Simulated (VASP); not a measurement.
Method: PBE GGA, VASP's PBE PAW potentials (set 64) (plane waves; VASP).

VASP ran on this input.

**KPOINTS**
```
K-points
0
G
  8 8 8
0 0 0
```

### INCAR
```
SYSTEM = Rb
PREC = Accurate
ENCUT = 400
EDIFF = 1E-6
NELM = 100
ALGO = Normal
LREAL = .FALSE.
LASPH = .TRUE.
ISMEAR = 0
SIGMA = 0.05
GGA = PE
LMAXMIX = 4
LWAVE = .FALSE.
LCHARG = .FALSE.
ISIF = 2
NELECT = 9.5
```

File POSCAR:
```
Rb
1
   -2.8073410000     2.8831920000     2.7872310000
    2.8073410000    -2.8831920000     2.7872310000
    2.8073410000     2.8831920000    -2.7872310000
Rb
1
Direct
  0.0000000000   0.0000000000   0.0000000000
```

POTCAR, in this order: Rb_sv (PBE.64 set). Program: vasp_std.

The run wrote:

File OSZICAR:
```
       N       E                     dE             d eps       ncg     rms          rms(c)
DAV:   1     0.391757601641E+02    0.39176E+02   -0.30102E+03  1710   0.611E+02
DAV:   2     0.152149535402E+01   -0.37654E+02   -0.37132E+02  1837   0.130E+02
DAV:   3    -0.685483668633E+00   -0.22070E+01   -0.22018E+01  2223   0.323E+01
DAV:   4    -0.770468148264E+00   -0.84984E-01   -0.84939E-01  2617   0.571E+00
DAV:   5    -0.771321545590E+00   -0.85340E-03   -0.85332E-03  2433   0.525E-01    0.212E+00
DAV:   6    -0.918814947109E+00   -0.14749E+00   -0.32577E-02  2428   0.833E-01    0.120E+00
DAV:   7    -0.915715319376E+00    0.30996E-02   -0.14360E-02  2098   0.728E-01    0.206E-01
DAV:   8    -0.915881663628E+00   -0.16634E-03   -0.73427E-04  2676   0.159E-01    0.793E-02
DAV:   9    -0.915880327156E+00    0.13365E-05   -0.66235E-04  2198   0.184E-01    0.334E-02
DAV:  10    -0.915867201803E+00    0.13125E-04   -0.35543E-05  2137   0.458E-02    0.126E-02
DAV:  11    -0.915863881348E+00    0.33205E-05   -0.93969E-06  2610   0.210E-02    0.369E-03
DAV:  12    -0.915863319161E+00    0.56219E-06   -0.29421E-06  1855   0.113E-02
   1 F= -.91586332E+00 E0= -.91559583E+00  d E =-.534977E-03
```

OUTCAR:
```
------------------------ aborting loop because EDIFF is reached ----------------------------------------
  FORCE on cell =-STRESS in cart. coord.  units (eV):
  Direction    XX          YY          ZZ          XY          YZ          ZX
  --------------------------------------------------------------------------------------
  Total        1.1721107      1.1261739      1.1858347      0.0000000      0.0000000     -0.0000000
  in kB       20.8102614     19.9946758     21.0539238      0.0000000      0.0000000     -0.0000000
  external PRESSURE =      20.6196204 kB  Pullay stress =       0.0000000 kB
  volume of cell :       90.24
      direct lattice vectors                 reciprocal lattice vectors
    -2.807341000  2.883192000  2.787231000     0.000000000  0.173418905  0.179389509
     2.807341000 -2.883192000  2.787231000     0.178104477  0.000000000  0.179389509
     2.807341000  2.883192000 -2.787231000     0.178104477  0.173418905  0.000000000
 POSITION                                       TOTAL-FORCE (eV/Angst)
 -----------------------------------------------------------------------------------
      0.00000      0.00000      0.00000         0.000000      0.000000      0.000000
 -----------------------------------------------------------------------------------
    total drift:                                0.000000      0.000000     -0.000000
  FREE ENERGIE OF THE ION-ELECTRON SYSTEM (eV)
  ---------------------------------------------------
  free  energy   TOTEN  =        -0.9158633192 eV

  energy  without entropy=       -0.9153283421  energy(sigma->0) =       -0.91559583
```
(Selected blocks of OUTCAR.)

The cell is charged, with a uniform compensating background.

The compound is Rb in the bcc structure. The cell was not relaxed at this level, and the lattice is strained from cubic to body-centred orthorhombic (Immm). The run is one of a series of settings (ISMEAR = 0, NELECT = 9.5, SIGMA = 0.05 against the base run), some of them coarse on purpose.
